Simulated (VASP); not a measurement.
Calculation: revPBE GGA, VASP's PBE PAW potentials (set 64) (plane waves; VASP).

A VASP calculation is set up with these files.

### KPOINTS
```
Automatic mesh
0
Gamma
8 8 8
0 0 0
```

POSCAR:
```
CuI
3.0811380
  0.0000000000   0.9999999958   0.9999999958
  0.9999999958   0.0000000000   0.9999999958
  0.9999999958   0.9999999958   0.0000000000
Cu I
1 1
Direct
  0.0000000000   0.0000000000   0.0000000000
  0.2500000000   0.2500000000   0.2500000000
```

### INCAR
```
SYSTEM = CuI
PREC = Accurate
ENCUT = 520
EDIFF = 1E-7
NELM = 100
ALGO = Normal
LREAL = .FALSE.
LASPH = .TRUE.
ISMEAR = -5
GGA = RE
LMAXMIX = 4
LWAVE = .FALSE.
LCHARG = .TRUE.
LORBIT = 11
NEDOS = 601
ISIF = 2
```

POTCAR, in this order: Cu I (PBE.64 set). Program: vasp_std.

The resulting files:

File OUTCAR:
```
 ion  position               nearest neighbor table
   1  0.000  0.000  0.000-   2 2.67   2 2.67   2 2.67   2 2.67
   2  0.250  0.250  0.250-   1 2.67   1 2.67   1 2.67   1 2.67
  LATTYP: Found a face centered cubic cell.
 ALAT       =     6.1622759740
 Subroutine PRICEL returns:
 Original cell was already a primitive cell.
 Subroutine GETGRP returns: Found 24 space group operations
The static configuration has the point symmetry T_d .
The dynamic configuration has the point symmetry T_d .
 Subroutine INISYM returns: Found 24 space group operations
 Subroutine IBZKPT returns following result:
 Found     29 irreducible k-points:

 Following reciprocal coordinates:
            Coordinates               Weight
  0.000000  0.000000  0.000000      1.000000
  0.125000  0.000000  0.000000      8.000000
  0.250000  0.000000  0.000000      8.000000
  0.375000  0.000000  0.000000      8.000000
  0.500000  0.000000  0.000000      4.000000
  0.125000  0.125000  0.000000      6.000000
  0.250000  0.125000  0.000000     24.000000
  0.375000  0.125000  0.000000     24.000000
  0.500000  0.125000  0.000000     24.000000
 -0.375000  0.125000  0.000000     24.000000
 -0.250000  0.125000  0.000000     24.000000
 -0.125000  0.125000  0.000000     12.000000
  0.250000  0.250000  0.000000      6.000000
  0.375000  0.250000  0.000000     24.000000
  0.500000  0.250000  0.000000     24.000000
 -0.375000  0.250000  0.000000     24.000000
 -0.250000  0.250000  0.000000     12.000000
  0.375000  0.375000  0.000000      6.000000
  0.500000  0.375000  0.000000     24.000000
 -0.375000  0.375000  0.000000     12.000000
  0.500000  0.500000  0.000000      3.000000
  0.375000  0.250000  0.125000     24.000000
  0.500000  0.250000  0.125000     48.000000
 -0.375000  0.250000  0.125000     24.000000
  0.500000  0.375000  0.125000     24.000000
 -0.375000  0.375000  0.125000     48.000000
 -0.250000  0.375000  0.125000     24.000000
 -0.375000  0.500000  0.125000     12.000000
 -0.250000  0.500000  0.250000      6.000000
   k-points           NKPTS =     29   k-points in BZ     NKDIM =     29   number of bands    NBANDS=     13
   number of dos      NEDOS =    601   number of ions     NIONS =      2
   total plane-waves  NPLWV =  32768
   dimension x,y,z NGX =    32 NGY =   32 NGZ =   32
   dimension x,y,z NGXF=    64 NGYF=   64 NGZF=   64
   ions per type =               1   1
   PREC   = accura    normal or accurate (medium, high low for compatibility)
   ISTART =      0    job   : 0-new  1-cont  2-samecut
   ICHARG =      2    charge: 1-file 2-atom 10-const
   ISPIN  =      1    spin polarized calculation?
   LNONCOLLINEAR =      F non collinear calculations
   LSORBIT =      F    spin-orbit coupling
   INIWAV =      1    electr: 0-lowe 1-rand  2-diag
   ENCUT  =  520.0 eV  38.22 Ry    6.18 a.u.   8.10  8.10  8.10*2*pi/ulx,y,z
   NELM   =    100;   NELMIN=  2; NELMDL= -5     # of ELM steps
   EDIFF  = 0.1E-06   stopping-criterion for ELM
   LREAL  =      F    real-space projection
   NLSPLINE    = F    spline interpolate recip. space projectors
   LMAXMIX     =    4 max onsite mixed and CHGCAR
   VOSKOWN=      0    Vosko Wilk Nusair interpolation
   EDIFFG = 0.1E-05   stopping-criterion for IOM
   NSW    =      0    number of steps for IOM
   NBLOCK =      1;   KBLOCK =      1    inner block; outer block
   IBRION =     -1    ionic relax: 0-MD 1-quasi-New 2-CG
   NFREE  =      0    steps in history (QN), initial steepest desc. (CG)
   ISIF   =      2    stress and relaxation
   ISYM   =      2    0-nonsym 1-usesym 2-fastsym
   TEIN   =    0.0    initial temperature
   TEBEG  =    0.0;   TEEND  =   0.0 temperature during run
   SMASS  =  -3.00    Nose mass-parameter (am)
...
```

File OSZICAR:
```
       N       E                     dE             d eps       ncg     rms          rms(c)
DAV:   1     0.107527680550E+03    0.10753E+03   -0.79739E+03   754   0.144E+03
DAV:   2     0.321641996591E+01   -0.10431E+03   -0.98303E+02   769   0.267E+02
DAV:   3    -0.482779925140E+01   -0.80442E+01   -0.79133E+01  1053   0.839E+01
DAV:   4    -0.510025570855E+01   -0.27246E+00   -0.27231E+00   922   0.137E+01
DAV:   5    -0.510909562937E+01   -0.88399E-02   -0.88396E-02  1053   0.259E+00    0.469E+00
DAV:   6    -0.504573803393E+01    0.63358E-01   -0.25534E+00   816   0.450E+01    0.305E+00
DAV:   7    -0.494929525236E+01    0.96443E-01   -0.58985E-01   824   0.263E+01    0.164E+00
DAV:   8    -0.495343742916E+01   -0.41422E-02   -0.35131E-02  1135   0.265E+00    0.392E-01
DAV:   9    -0.495177863917E+01    0.16588E-02   -0.11248E-02   963   0.329E+00    0.994E-02
DAV:  10    -0.495218956812E+01   -0.41093E-03   -0.98993E-04   844   0.296E-01    0.375E-02
DAV:  11    -0.495221662580E+01   -0.27058E-04   -0.11425E-04  1013   0.274E-01    0.238E-02
DAV:  12    -0.495222241467E+01   -0.57889E-05   -0.16876E-05   946   0.844E-02    0.989E-03
DAV:  13    -0.495222518990E+01   -0.27752E-05   -0.10695E-05  1023   0.784E-02    0.367E-03
DAV:  14    -0.495222519166E+01   -0.17576E-08   -0.89436E-07  1136   0.222E-02
   1 F= -.49522252E+01 E0= -.49522252E+01  d E =0.000000E+00
```

OUTCAR:
```
------------------------ aborting loop because EDIFF is reached ----------------------------------------
  FORCE on cell =-STRESS in cart. coord.  units (eV):
  Direction    XX          YY          ZZ          XY          YZ          ZX
  --------------------------------------------------------------------------------------
  Total       -0.0091660     -0.0091660     -0.0091660      0.0000000      0.0000000      0.0000000
  in kB       -0.2510316     -0.2510316     -0.2510316      0.0000000      0.0000000      0.0000000
  external PRESSURE =      -0.2510316 kB  Pullay stress =       0.0000000 kB
  volume of cell :       58.50
      direct lattice vectors                 reciprocal lattice vectors
     0.000000000  3.081137987  3.081137987    -0.162277705  0.162277705  0.162277705
     3.081137987  0.000000000  3.081137987     0.162277705 -0.162277705  0.162277705
     3.081137987  3.081137987  0.000000000     0.162277705  0.162277705 -0.162277705
  FREE ENERGIE OF THE ION-ELECTRON SYSTEM (eV)
  ---------------------------------------------------
  free  energy   TOTEN  =        -4.9522251917 eV

  energy  without entropy=       -4.9522251917  energy(sigma->0) =       -4.95222519

 total charge

# of ion       s       p       d       tot
------------------------------------------
    1        0.307   0.231   9.341   9.878
    2        1.493   2.763   0.047   4.303
--------------------------------------------------
tot          1.800   2.994   9.387  14.181
```
(Selected blocks of OUTCAR.)

The compound is CuI in the zinc blende structure. It was relaxed first, which changed the volume by +6 %.
